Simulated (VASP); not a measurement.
These are PBEsol GGA + U (Dudarev), VASP's PBE PAW potentials (set 64) (plane waves; VASP) values and carry that method's errors.

VASP ran on this input.

INCAR:
```
SYSTEM  =  MoSe2
PREC  =  Accurate; ENCUT  =  300; LREAL  =  .FALSE.
LASPH  =  .TRUE.
EDIFF  =  1E-6; NELM  =  100; ALGO  =  Normal
LMAXMIX  =  4
ISMEAR  =  -1; SIGMA  =  0.01
GGA  =  PS
LDAUL  =  2 -1
LDAUU  =  1.0 0
LDAUJ  =  0 0
LDAU  =  .TRUE.; LDAUTYPE  =  2
ISIF  =  2
LWAVE  =  .FALSE.; LCHARG  =  .FALSE.
```

**KPOINTS**
```
kpoints
0
gamma
5 5 1
0 0 0
```

File POSCAR:
```
MoSe2
1
    1.6450000000    -2.8492240000     0.0000000000
    1.6450000000     2.8492240000     0.0000000000
    0.0000000000     0.0000000000    12.9300000000
Mo Se
2 4
Direct
  0.3333330000   0.6666670000   0.2500000000
  0.6666670000   0.3333330000   0.7500000000
  0.3333330000   0.6666670000   0.8790000000
  0.6666670000   0.3333330000   0.3790000000
  0.6666670000   0.3333330000   0.1210000000
  0.3333330000   0.6666670000   0.6210000000
```

POTCAR, in this order: Mo_sv Se (PBE.64 set). Program: vasp_std.

Task: Estimate the energy per atom (σ→0).

Result: 
```
Item                           Result
---------------------  --------------
energy per atom (σ→0)  -6.803 eV/atom
```

OSZICAR:
```
...
DAV:   8    -0.408237122430E+02    0.35695E+00   -0.16323E+00   400   0.615E+00    0.166E+00
DAV:   9    -0.408233156358E+02    0.39661E-03   -0.11535E-01   391   0.164E+00    0.920E-01
DAV:  10    -0.408191122863E+02    0.42033E-02   -0.26771E-02   384   0.954E-01    0.140E-01
DAV:  11    -0.408192614323E+02   -0.14915E-03   -0.96718E-04   381   0.156E-01    0.692E-02
DAV:  12    -0.408192180262E+02    0.43406E-04   -0.31967E-04   400   0.101E-01    0.158E-02
DAV:  13    -0.408192254997E+02   -0.74735E-05   -0.28530E-05   373   0.276E-02    0.962E-03
DAV:  14    -0.408192262316E+02   -0.73187E-06   -0.53453E-06   366   0.105E-02
   1 F= -.40819226E+02 E0= -.40819226E+02  d E =-.316098E-14
```

The structure is a typed MoSe2 crystal (P6_3/mmc). The cell was not relaxed at this level. The k-mesh is coarse (spacing up to 0.49 per Å, 2π included), so the numbers may not be converged in it. The run is one of a series of settings (LDAU = .TRUE., LDAUJ = 0 0, LDAUL = 2 -1, LDAUTYPE = 2, LDAUU = 1.0 0 against the base run), some of them coarse on purpose.
